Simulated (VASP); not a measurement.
# GdO (Pm-3m) in VASP: notebook, part 2 of 2

VASP 6.6.1. Earlier steps stand in the parts before.

## 3. Single point, PBE, collinear spin, typed start

This run uses another cell than the first one, of 11.22 Å³/atom, 1.041 times its volume.

Contents of INCAR:

```
SYSTEM = GdO
  PREC = Accurate
  ENCUT = 520
  EDIFF = 1E-7
  ISMEAR = -1
  SIGMA = 0.05
  LREAL = .False.
  LASPH = .True.
  NELM = 150
  ALGO = Normal
  ISIF = 2
  LWAVE = .False.
  LCHARG = .True.
  ISPIN = 2
  MAGMOM = 7 0
  LORBIT = 11
  LMAXMIX = 6
  GGA = PE
  LELF = .True.
  LVHAR = .True.
  NBANDS = 23
```

Contents of KPOINTS:

```
Automatic mesh
0
Gamma
  9 9 9
  0 0 0
```

Contents of POSCAR:

```
GdO
1.0
    2.8203693588      0.0000000000      0.0000000000
    0.0000000000      2.8203693588      0.0000000000
    0.0000000000      0.0000000000      2.8203693588
Gd O
1 1
Direct
    0.0000000000      0.0000000000      0.0000000000
    0.5000000000      0.5000000000      0.5000000000
```

Potentials or basis: VASP PAW PBE potentials, release 64 (Gd, O).

Run with:

```
> cat potpaw_PBE.64/Gd/POTCAR potpaw_PBE.64/O/POTCAR > POTCAR
> mpirun -np 1 vasp_std > vasp.out
```

OUTCAR:

```text
SYSTEM = GdO
   PREC = Accurate
   ENCUT = 520
   EDIFF = 1E-7
   ISMEAR = -1
   LREAL = .False.
   LASPH = .True.
   NELM = 150
   ISIF = 2
   ISPIN = 2
   LORBIT = 11
   GGA = PE

 ion  position               nearest neighbor table
   1  0.000  0.000  0.000-   2 2.44   2 2.44   2 2.44   2 2.44   2 2.44   2 2.44   2 2.44   2 2.44

   2  0.500  0.500  0.500-   1 2.44   1 2.44   1 2.44   1 2.44   1 2.44   1 2.44   1 2.44   1 2.44

  LATTYP: Found a simple cubic cell.
 ALAT       =     2.8203693588

  Lattice vectors:

 A1 = (   2.8203693588,   0.0000000000,   0.0000000000)
 A2 = (   0.0000000000,   2.8203693588,   0.0000000000)
 A3 = (   0.0000000000,   0.0000000000,   2.8203693588)

Analysis of symmetry for initial positions (statically):
=====================================================================
 Subroutine PRICEL returns:
 Original cell was already a primitive cell.

 Routine SETGRP: Setting up the symmetry group for a
 simple cubic supercell.

 Subroutine GETGRP returns: Found 48 space group operations
 (whereof 48 operations were pure point group operations)
 out of a pool of 48 trial point group operations.

The static configuration has the point symmetry O_h .

Analysis of symmetry for dynamics (positions and initial velocities):
=====================================================================
 Subroutine PRICEL returns:
 Original cell was already a primitive cell.

 Routine SETGRP: Setting up the symmetry group for a
 simple cubic supercell.

 Subroutine GETGRP returns: Found 48 space group operations
 (whereof 48 operations were pure point group operations)
 out of a pool of 48 trial point group operations.

The dynamic configuration has the point symmetry O_h .

Analysis of structural, dynamic, and magnetic symmetry:
=====================================================================
 Subroutine PRICEL returns:
[... 146 lines left out ...]

 number of electron      23.9999998 magnetization       6.9808663

 Free energy of the ion-electron system (eV)
  ---------------------------------------------------
  ext. energy  EPLUGINS =         0.00000000
  ---------------------------------------------------
  free energy    TOTEN  =       -20.47274631 eV

  energy without entropy =      -20.46306666  energy(sigma->0) =      -20.46790648

 E-fermi :   8.5037     XC(G=0): -13.4694

 val. band max:        8.4417229874   @ k =   0.4444   0.0000   0.0000
 cond. band min:       8.5168772939   @ k =   0.3333   0.2222   0.1111
 fundamental gap:      0.0751543065
 Fermi energy:         8.5036935498

 spin component 1

 k-point     1 :       0.0000    0.0000    0.0000
  band No.  band energies     occupation
      1     -37.4100      1.00000
      2     -13.5424      1.00000
      3     -13.5424      1.00000
      4     -13.5424      1.00000
      5     -12.6841      1.00000
      6       3.1014      1.00000
[... 613 lines left out ...]
     22      23.7965      0.00000
     23      25.3055      0.00000

 [... further k-points ...]

 spin component 2

 k-point     1 :       0.0000    0.0000    0.0000
  band No.  band energies     occupation
      1     -34.4529      1.00000
      2     -12.5519      1.00000
      3     -11.3035      1.00000
      4     -11.3035      1.00000
      5     -11.3035      1.00000
      6       3.8888      1.00000
[... 613 lines left out ...]
     22      24.8786      0.00000
     23      26.1931      0.00000

 [... further k-points ...]
[... 5 lines left out ...]
  --------------------------------------------------------------------------------------
  -------------------------------------------------------------------------------------
  Total        5.9052719      5.9052719      5.9052719     -0.0000000      0.0000000     -0.0000000
  in kB      421.7280800    421.7280800    421.7280800     -0.0000000      0.0000000     -0.0000000
  external PRESSURE =     421.7280800 kB  Pullay stress =       0.0000000 kB

 VOLUME and BASIS-vectors are now :
 -----------------------------------------------------------------------------
  energy-cutoff  :      520.00
  volume of cell :       22.43
      direct lattice vectors                 reciprocal lattice vectors
     2.820369359  0.000000000  0.000000000     0.354563489  0.000000000  0.000000000
     0.000000000  2.820369359  0.000000000     0.000000000  0.354563489  0.000000000
     0.000000000  0.000000000  2.820369359     0.000000000  0.000000000  0.354563489

 POSITION                                       TOTAL-FORCE (eV/Angst)
 -----------------------------------------------------------------------------------
      0.00000      0.00000      0.00000         0.000000      0.000000      0.000000
      1.41018      1.41018      1.41018         0.000000      0.000000      0.000000
 -----------------------------------------------------------------------------------
    total drift:                                0.000000      0.000000     -0.000000

  FREE ENERGIE OF THE ION-ELECTRON SYSTEM (eV)
  ---------------------------------------------------
  free  energy   TOTEN  =       -20.4727463094 eV

  energy  without entropy=      -20.4630666606  energy(sigma->0) =      -20.46790648

 total charge

# of ion       s       p       d       f       tot
--------------------------------------------------
    1        2.025   5.621   0.849   7.141  15.636
    2        1.556   3.503   0.000   0.000   5.059
--------------------------------------------------
tot          3.581   9.124   0.849   7.141  20.696

 magnetization (x)

# of ion       s       p       d       f       tot
--------------------------------------------------
    1        0.001  -0.070   0.133   6.652   6.715
    2        0.000   0.004   0.000   0.000   0.005
--------------------------------------------------
tot          0.002  -0.066   0.133   6.652   6.720
```

OSZICAR:

```text
N       E                     dE             d eps       ncg     rms          rms(c)
DAV:   1     0.135446576390E+03    0.13545E+03   -0.83659E+03  4482   0.556E+03
DAV:   2    -0.376541989529E+01   -0.13921E+03   -0.12192E+03  4439   0.487E+02
DAV:   3    -0.179300383928E+02   -0.14165E+02   -0.13769E+02  4671   0.111E+02
DAV:   4    -0.198706121712E+02   -0.19406E+01   -0.19233E+01  6104   0.272E+01
DAV:   5    -0.199373178648E+02   -0.66706E-01   -0.66297E-01  4573   0.598E+00    0.463E+01
DAV:   6    -0.231585216517E+02   -0.32212E+01   -0.20109E+01  4619   0.174E+02    0.859E+01
DAV:   7    -0.206274038117E+02    0.25311E+01   -0.33580E+00  5460   0.779E+01    0.375E+01
DAV:   8    -0.204648187288E+02    0.16259E+00   -0.90689E-01  5447   0.340E+01    0.187E+01
DAV:   9    -0.204703865635E+02   -0.55678E-02   -0.15222E-01  5686   0.770E+00    0.697E+00
DAV:  10    -0.204733235776E+02   -0.29370E-02   -0.35884E-02  5050   0.262E+00    0.260E+00
DAV:  11    -0.204728951608E+02    0.42842E-03   -0.43101E-03  5479   0.177E+00    0.577E-01
DAV:  12    -0.204727449616E+02    0.15020E-03   -0.26876E-03  4474   0.146E+00    0.558E-01
DAV:  13    -0.204727754664E+02   -0.30505E-04   -0.37294E-04  5953   0.441E-01    0.603E-01
DAV:  14    -0.204727679230E+02    0.75433E-05   -0.68936E-05  5456   0.169E-01    0.323E-01
DAV:  15    -0.204727525191E+02    0.15404E-04   -0.24096E-05  4592   0.227E-01    0.208E-01
DAV:  16    -0.204727462792E+02    0.62399E-05   -0.28001E-05  4578   0.219E-01    0.416E-02
DAV:  17    -0.204727463990E+02   -0.11979E-06   -0.53079E-06  5880   0.355E-02    0.163E-02
DAV:  18    -0.204727463094E+02    0.89645E-07   -0.71710E-07  4359   0.557E-03
   1 F= -.20472746E+02 E0= -.20467906E+02  d E =-.967965E-02  mag=     6.9806
```

Wall time 67 s (1 thread of AMD EPYC 7R43 (Zen 3), shared host); peak memory 0.14 GiB.

What came out:

- Free energy: -20.4727 eV
- Pressure: 42.2 GPa
- Band gap on the k mesh: none (metal or under the smearing width)
- Net moment: 6.98 μB per cell
- Site moments: Gd +6.71; O +0.01 μB
- Valence electrons inside the program's atomic spheres: Gd 15.64; O 5.06

Caveat: the pressure on the cell as given is tens of GPa; spin-orbit coupling is left out, which moves the levels of the heavy elements; a cell with one magnetic atom can't hold antiferromagnetic order, which such compounds often take; without U or exact exchange the f levels are misplaced, which can shift volumes.

## 4. Single point, PBE, collinear spin, typed start

This run uses another cell than the first one, of 11.44 Å³/atom, 1.061 times its volume.

Contents of INCAR:

```
SYSTEM = GdO
PREC = Accurate
ENCUT = 520
EDIFF = 1E-6
ISMEAR = -1
SIGMA = 0.05
LREAL = .FALSE.
LASPH = .TRUE.
NELM = 150
ALGO = Normal
ISIF = 2
LWAVE = .FALSE.
LCHARG = .TRUE.
ISPIN = 2
MAGMOM = 7 0
LORBIT = 11
LMAXMIX = 6
GGA = PE
LELF = .TRUE.
LVHAR = .TRUE.
NBANDS = 23
```

Contents of KPOINTS:

```
regular mesh
0
G
  9 9 9
  0 0 0
```

Contents of POSCAR:

```
GdO
1.0
    2.8386839587      0.0000000000      0.0000000000
    0.0000000000      2.8386839587      0.0000000000
    0.0000000000      0.0000000000      2.8386839587
Gd O
1 1
Direct
    0.0000000000      0.0000000000      0.0000000000
    0.5000000000      0.5000000000      0.5000000000
```

Run with:

```
> cat potpaw_PBE.64/Gd/POTCAR potpaw_PBE.64/O/POTCAR > POTCAR
> mpirun -np 1 vasp_std > vasp.out
```

Wall time 55 s (1 thread of AMD EPYC 7R43 (Zen 3), shared host); peak memory 0.14 GiB.

The run converged. Its results:

```
Free energy                                           : -20.5812 eV
Pressure                                              : 36.4 GPa
Band gap on the k mesh                                : none (metal or under the smearing width)
Net moment                                            : 6.99 μB per cell
Site moments                                          : Gd +6.72; O +0.00 μB
Valence electrons inside the program's atomic spheres : Gd 15.61; O 5.05
```

Levels at points of the mesh, in eV from the Fermi level:
Spin up:
```
           k point  band 14  band 15  band 16  band 17  band 18  band 19
(0.00, 0.00, 0.00)    -3.48    -3.48    -3.19    -3.19     2.31     7.35
```
Spin down:
```tsv
k point	band 6	band 7	band 8	band 9	band 10	band 11
(0.00, 0.00, 0.00)	-4.58	-4.58	-4.58	-2.24	-2.24	0.47
```

Caveat: the pressure on the cell as given is tens of GPa; spin-orbit coupling is left out, which moves the levels of the heavy elements; a cell with one magnetic atom can't hold antiferromagnetic order, which such compounds often take; without U or exact exchange the f levels are misplaced, which can shift volumes.

## 5. Overview

| cell | gap on the mesh (eV) | pressure (GPa) | moment (μB) |
| --- | --- | --- | --- |
| Pm-3m, 10.78 Å³/atom | none | 55.5 | 6.96 |
| Pm-3m, 11.22 Å³/atom | none | 42.2 | 6.98 |
| Pm-3m, 11.44 Å³/atom | none | 36.4 | 6.99 |

Alike in all rows: task single point; level PBE; potentials or basis VASP PAW PBE potentials, release 64 (Gd, O); spin collinear, typed start; k mesh 9 × 9 × 9; cutoff (eV) 520; smearing fermi-dirac 0.05 eV.

Every run on the cell as given and a fine mesh finds a metal.

Caveats: the pressure on the cell as given is tens of GPa; spin-orbit coupling is left out, which moves the levels of the heavy elements; a cell with one magnetic atom can't hold antiferromagnetic order, which such compounds often take; without U or exact exchange the f levels are misplaced, which can shift volumes.

Total energies depend on the potentials used, so only differences within one code and one set of settings carry meaning.
